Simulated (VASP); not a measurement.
# Hf4ZrRu (P-6m2) in VASP: single point with PBE

Aim: the single point of Hf4ZrRu with PBE.

All numbers are computed with VASP 6.6.1; they aren't measurements. Logs are shortened: lines on timing, memory, paths and dates and some standing lists are left out, and cuts for length are marked.

### 1 The cell of the first run

It takes space group P-6m2 (No. 187, hexagonal). Conventional cell: a = 4.481 Å, b = 4.481 Å, c = 6.287 Å, α = 90.00°, β = 90.00°, γ = 120.00°. Zr (site symmetry -6m2) has 6 Hf at 2.59 Å as nearest neighbours. Hf (site symmetry 3m) is surrounded by 2 Hf at 2.02 to 2.25 Å. Hf (site symmetry -6m2) has 2 Hf at 2.02 Å as nearest neighbours. Hf (site symmetry -6m2) has 3 Hf at 2.59 Å and 3 Zr at 2.59 Å as nearest neighbours. Around Ru (site symmetry -6m2) lie 6 Hf at 2.82 Å and 2 Zr at 3.14 Å.

The cell was built by a generator and needn't be a form met in nature.

### 2 Single point, PBE (random cell by space group and Wyckoff sites (P-6m2, No. 187))

INCAR

```
PREC = Accurate
ENCUT = 520
EDIFF = 1E-7
ISMEAR = 0
SIGMA = 0.1
LREAL = F
LASPH = T
NELM = 100
ALGO = Fast
ISIF = 2
LWAVE = F
LCHARG = T
GGA = PE
LELF = T
LVHAR = T
NBANDS = 42
```

KPOINTS

```
regular mesh
0
Gamma
  6 6 4
```

POSCAR

```
Hf4ZrRu
1.0
    4.4807762400      0.0000000000      0.0000000000
   -2.2403881200      3.8804660500      0.0000000000
    0.0000000000      0.0000000000      6.2872484800
Zr Hf Ru
1 4 1
Direct
    0.0000000000      0.0000000000      0.0000000000
    0.6666666700      0.3333333300      0.6788792800
    0.6666666700      0.3333333300      0.3211207200
    0.6666666700      0.3333333300      0.0000000000
    0.3333333300      0.6666666700      0.0000000000
    0.0000000000      0.0000000000      0.5000000000
```

Potentials or basis: VASP PAW PBE potentials, release 64 (Zr_sv, Hf_pv, Ru_pv).

Launch:

```console
$ cat potpaw_PBE.64/Zr_sv/POTCAR potpaw_PBE.64/Hf_pv/POTCAR potpaw_PBE.64/Ru_pv/POTCAR > POTCAR
$ mpirun -np 1 vasp_std > vasp.out
```

OUTCAR:

```text
PREC = Accurate
   ENCUT = 520
   EDIFF = 1E-7
   ISMEAR = 0
   LREAL = F
   LASPH = T
   NELM = 100
   ISIF = 2
   GGA = PE

 ion  position               nearest neighbor table
   1  0.000  0.000  0.000-   4 2.59   5 2.59   5 2.59   4 2.59   4 2.59   5 2.59   6 3.14   6 3.14
                             2 3.28   3 3.28   2 3.28   3 3.28   2 3.28   3 3.28
   2  0.667  0.333  0.679-   4 2.02   3 2.25   6 2.82   6 2.82   6 2.82   5 3.28   1 3.28   5 3.28
                             1 3.28   1 3.28   5 3.28
   3  0.667  0.333  0.321-   4 2.02   2 2.25   6 2.82   6 2.82   6 2.82   5 3.28   1 3.28   5 3.28
                             1 3.28   1 3.28   5 3.28
   4  0.667  0.333  0.000-   2 2.02   3 2.02   5 2.59   1 2.59   5 2.59   1 2.59   1 2.59   5 2.59

   5  0.333  0.667  0.000-   4 2.59   1 2.59   4 2.59   1 2.59   1 2.59   4 2.59   3 3.28   2 3.28
                             3 3.28   2 3.28   3 3.28   2 3.28
   6  0.000  0.000  0.500-   2 2.82   3 2.82   2 2.82   3 2.82   2 2.82   3 2.82   1 3.14   1 3.14

  LATTYP: Found a hexagonal cell.
 ALAT       =     4.4807762400
 C/A-ratio  =     1.4031605559

  Lattice vectors:

 A1 = (   4.4807762400,   0.0000000000,   0.0000000000)
 A2 = (  -2.2403881200,   3.8804660500,   0.0000000000)
 A3 = (   0.0000000000,   0.0000000000,   6.2872484800)

Analysis of symmetry for initial positions (statically):
=====================================================================
 Subroutine PRICEL returns:
 Original cell was already a primitive cell.

 Routine SETGRP: Setting up the symmetry group for a
 hexagonal supercell.

 Subroutine GETGRP returns: Found 12 space group operations
 (whereof 12 operations were pure point group operations)
 out of a pool of 24 trial point group operations.

The static configuration has the point symmetry D_3h.

Analysis of symmetry for dynamics (positions and initial velocities):
=====================================================================
 Subroutine PRICEL returns:
 Original cell was already a primitive cell.

 Routine SETGRP: Setting up the symmetry group for a
 hexagonal supercell.

 Subroutine GETGRP returns: Found 12 space group operations
 (whereof 12 operations were pure point group operations)
 out of a pool of 24 trial point group operations.

The dynamic configuration has the point symmetry D_3h.

 Subroutine INISYM returns: Found 12 space group operations
 (whereof 12 operations are pure point group operations),
 and found     1 'primitive' translations

----------------------------------------------------------------------------------------

                                     Primitive cell

  volume of cell :     109.3195
[... 101 lines left out ...]
   POTIM  = 0.5000    time-step for ionic-motion
   TEBEG  =    0.0;   TEEND  =   0.0 temperature during run
   PSTRESS=    0.0 pullay stress
   NELECT =      66.0000    total number of electrons
   NUPDOWN=      -1.0000    fix difference up-down
   EMIN   =  10.00;   EMAX   =-10.00  energy-range for DOS
   EFERMI =   0.00;   METHOD = LEGACY
   ISMEAR =     0;   SIGMA  =   0.10  broadening in eV -4-tet -1-fermi 0-gaus
   EFERMI_NEDOS =   21; number of points for ismear=-14 and -15
   IALGO  =     68    algorithm
   IMIX   =      4    mixing-type and parameters
     AMIX     =   0.40;   BMIX     =  1.00
     AMIX_MAG =   1.60;   BMIX_MAG =  1.00
  volume/ion in A,a.u.               =      18.22       122.95
  Fermi-wavevector in a.u.,A,eV,Ry     =   1.383641  2.614703 26.047858  1.914464
  Thomas-Fermi vector in A             =   2.508220
   LORBIT       =      0    0 simple, 1 ext, 2 COOP (PROOUT), +10 PAW based schemes
   GGA     = PE    functional components
   LHFCALC =     F    Hartree Fock is set to
   AEXX    =    0.0000 exact exchange contribution
   IVDW    =     0    specifies the selected vdW correction
   LEPSILON=     F    determine dielectric tensor
   LRPA    =     F    only Hartree local field effects (RPA)
 non-spin polarized calculation
 RMM-DIIS sequential band-by-band and
 Gauss-broadening in eV      SIGMA  =   0.10
  energy-cutoff  :      520.00
  volume of cell :      109.32
 maximum number of plane-waves:      2975
 NGX is ok and might be reduce to    36
   NGX = 17   NGY = 17   NGZ = 23

 number of electron      65.9999993 magnetization

 Free energy of the ion-electron system (eV)
  ---------------------------------------------------
  ext. energy  EPLUGINS =         0.00000000
  ---------------------------------------------------
  free energy    TOTEN  =       -41.81844876 eV

  energy without entropy =      -41.78872952  energy(sigma->0) =      -41.80358914

 E-fermi :   6.8302     XC(G=0): -11.9423

 val. band max:        6.8214270157   @ k =   0.3333   0.3333   0.0000
 cond. band min:       6.8327190139   @ k =   0.3333   0.0000   0.2500
 fundamental gap:      0.0112919982
 Fermi energy:         6.8302276338

 k-point     1 :       0.0000    0.0000    0.0000
  band No.  band energies     occupation
      1     -41.0208      2.00000
      2     -34.9247      2.00000
      3     -34.9057      2.00000
      4     -34.9057      2.00000
      5     -26.9556      2.00000
      6     -25.4015      2.00000
[... 934 lines left out ...]
     41      10.0218      0.00000
     42      10.1054      0.00000

------------------------ aborting loop because EDIFF is reached ----------------------------------------

  FORCE on cell =-STRESS in cart. coord.  units (eV):
  Direction    XX          YY          ZZ          XY          YZ          ZX
  --------------------------------------------------------------------------------------
  -------------------------------------------------------------------------------------
  Total       23.6086344     23.6086343     72.7853857      0.0000000     -0.0000000     -0.0000000
  in kB      346.0060392    346.0060387   1066.7361202      0.0000000     -0.0000000     -0.0000000
  external PRESSURE =     586.2493994 kB  Pullay stress =       0.0000000 kB

 VOLUME and BASIS-vectors are now :
 -----------------------------------------------------------------------------
  energy-cutoff  :      520.00
  volume of cell :      109.32
      direct lattice vectors                 reciprocal lattice vectors
     4.480776240  0.000000000  0.000000000     0.223175617  0.128850502  0.000000000
    -2.240388120  3.880466050  0.000000000     0.000000000  0.257701005  0.000000000
     0.000000000  0.000000000  6.287248480     0.000000000  0.000000000  0.159052088

 POSITION                                       TOTAL-FORCE (eV/Angst)
 -----------------------------------------------------------------------------------
      0.00000      0.00000      0.00000         0.000000     -0.000000      0.000000
      2.24039      1.29349      4.26828        -0.000000      0.000000     -7.924826
      2.24039      1.29349      2.01897        -0.000000      0.000000      7.924826
      2.24039      1.29349      0.00000         0.000000     -0.000000      0.000000
     -0.00000      2.58698      0.00000         0.000000     -0.000000      0.000000
      0.00000      0.00000      3.14362         0.000000     -0.000000      0.000000
 -----------------------------------------------------------------------------------
    total drift:                               -0.000022      0.000013      0.000000

  FREE ENERGIE OF THE ION-ELECTRON SYSTEM (eV)
  ---------------------------------------------------
  free  energy   TOTEN  =       -41.8184487590 eV

  energy  without entropy=      -41.7887295237  energy(sigma->0) =      -41.80358914
```

OSZICAR:

```text
N       E                     dE             d eps       ncg     rms          rms(c)
DAV:   1     0.527469902188E+03    0.52747E+03   -0.38058E+04  1764   0.160E+03
DAV:   2    -0.141251760969E+02   -0.54160E+03   -0.52244E+03  1950   0.452E+02
DAV:   3    -0.463533075474E+02   -0.32228E+02   -0.30619E+02  2832   0.801E+01
[... 25 lines left out ...]
RMM:  29    -0.418184479466E+02   -0.40901E-06   -0.40860E-06  1304   0.334E-03    0.434E-04
RMM:  30    -0.418184481845E+02   -0.23791E-06   -0.24287E-06  1117   0.278E-03    0.637E-04
RMM:  31    -0.418184484007E+02   -0.21619E-06   -0.21825E-06  1088   0.250E-03    0.708E-04
RMM:  32    -0.418184485519E+02   -0.15117E-06   -0.14778E-06  1198   0.237E-03    0.515E-04
RMM:  33    -0.418184486730E+02   -0.12111E-06   -0.12489E-06   912   0.195E-03    0.653E-04
RMM:  34    -0.418184487590E+02   -0.86015E-07   -0.79930E-07  1034   0.190E-03
   1 F= -.41818449E+02 E0= -.41803589E+02  d E =-.297192E-01
```

Run time: 5.9 min. Hardware: 1 thread of AMD EPYC 7R13 (Zen 3), shared host; peak memory 0.26 GiB.

Results:

```yaml
Free_energy: -41.8184 eV
Pressure: 58.6 GPa
Largest_force: 7.925 eV/Å
Band_gap_on_the_k_mesh: none (metal or under the smearing width)
```

Forces on the atoms (eV/Å):
```
Zr   0.000  0.000  0.000
Hf   0.000  0.000 -7.925
Hf   0.000  0.000  7.925
Hf   0.000  0.000  0.000
Hf   0.000  0.000  0.000
Ru   0.000  0.000  0.000
```

Caveat: the pressure on the cell as given is tens of GPa; forces of over 1 eV/Å show positions far from the minimum, so gaps and moduli don't describe the material at rest. Spin-orbit coupling is left out, which matters for the levels of Hf.
